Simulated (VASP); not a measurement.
A cell of Ba (bcc) near equilibrium:

```
Ba
1.0
   -2.51317     2.51317     2.51317
    2.51317    -2.51317     2.51317
    2.51317     2.51317    -2.51317
Ba
1
Cartesian
  0.00000   0.00000   0.00000
```

Method: PBE GGA, VASP's PBE PAW potentials (set 64) (plane waves; VASP).

```json
[
 {"run": "as it is", "ΔE (meV/atom)": "0.0", "σxx": "0.03", "σyy": "0.03", "σzz": "0.03", "largest shear component, with its sign (GPa)": "0.00", "largest force (eV/Å)": "0.000"},
 {"run": "after one change", "ΔE (meV/atom)": "4.7", "σxx": "0.33", "σyy": "0.33", "σzz": "0.56", "largest shear component, with its sign (GPa)": "0.00", "largest force (eV/Å)": "0.000"}
]
```
Stress is in GPa, positive when the cell is compressed.

Q: Name the change that produced these shifts.
A) uniaxial strain of -4.0 % along z
B) isotropic strain of +2.0 %
C) isotropic strain of +0.5 %
D) biaxial strain of +4.0 % in the yz plane

A: A, uniaxial strain of -4.0 % along z

The compound is Ba in the bcc structure.
